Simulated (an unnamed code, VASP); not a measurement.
## One calculation of GaBiH2, two programs

```xyz
4
Lattice="4.5373 0.0000 0.0000 -2.2686 3.9294 0.0000 0.0000 0.0000 25.8582" Properties=species:S:1:pos:R:3 pbc="T T T"
Ga    0.0000    2.6196    7.1070
Bi    2.2686    1.3098    6.2913
H     0.0000    2.6196    8.6791
H     2.2686    1.3098    4.5000
```

Alike in both runs: task single point; functional PBE; dispersion D3(BJ); k mesh 6 × 6 × 1; occupations gaussian, width 0.05 eV; no spin polarisation.

|  | VASP | unnamed code |
| --- | --- | --- |
| version | VASP 6.6.1 | unnamed code |
| potentials or method | VASP PAW PBE potentials, release 64 (Ga_d, Bi_d, H) | scalar-relativistic, plane waves, PAW |
| plane-wave cutoff (eV) | 520 | 420 |
| valence electrons in the cell | 30 | 30 |

|  | VASP | unnamed code | unnamed code less VASP |
| --- | --- | --- | --- |
| gap on the k mesh at the Fermi level (eV) | 0.29 | 0.30 | +0.007 |
| least direct gap on the mesh (eV) | 0.29 | 0.30 | +0.007 |
| rms of the force components (eV/Å) | 0.012 | 0.003 | -0.0094 |

Atom by atom the forces differ by 0.010 eV/Å (rms over components).

Caveats: spin-orbit coupling is left out, which as a rule narrows the gap of such compounds by several tenths of an eV.
